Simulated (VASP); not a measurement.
These are PBEsol GGA, VASP's PBE PAW potentials (set 64) (plane waves; VASP) values and carry that method's errors.

VASP ran on this input.

**KPOINTS**
```
Automatic mesh
0
Gamma
6 6 7
0 0 0
```

### POSCAR
```
WO3
1
    5.3357223907     0.0000000000    -0.0000000000
    0.0000000000     5.3357223907     0.0000000000
    0.0000000000     0.0000000000     3.9181597968
W O
2 6
Direct
  0.5000000000   0.0000000000   0.9400120916
  0.0000000000   0.5000000000   0.0599879084
  0.5000000000   0.0000000000   0.4878820524
  0.0000000000   0.5000000000   0.5121179476
  0.2500000000   0.2500000000   0.0000000000
  0.2500000000   0.7500000000   1.0000000000
  0.7500000000   0.7500000000   0.0000000000
  0.7500000000   0.2500000000   0.0000000000
```

**INCAR**
```
! general
SYSTEM   = WO3
PREC     = Accurate
ENCUT    = 520
LREAL    = F
LASPH    = T

! electronic loop
EDIFF    = 1E-8
NELM     = 100
ALGO     = Normal
LMAXMIX  = 6

! smearing
ISMEAR   = 0
SIGMA    = 0.01

! functional
GGA      = PS

! ions
IBRION   = 8
NSW      = 1

! output
LWAVE    = F
LCHARG   = F

! other
LEPSILON = T
```

POTCAR, in this order: W_sv O (PBE.64 set). Program: vasp_std.

Task: What will the output report for the number of irreducible k-points (NKPTS), number of bands (NBANDS), largest plane-wave count, number of space-group operations, FFT grid (NGX, NGY, NGZ)?

Result: 
The number of irreducible k-points (NKPTS) is 40. The number of bands (NBANDS) comes out as 38. The largest plane-wave count is 3028, the number of space-group operations is 16 and the FFT grid (NGX, NGY, NGZ) is 40 × 40 × 30.

The structure comes from a computed database's WO3 entry (P4/nmm); how it stands against other phases isn't given here. It was relaxed first.
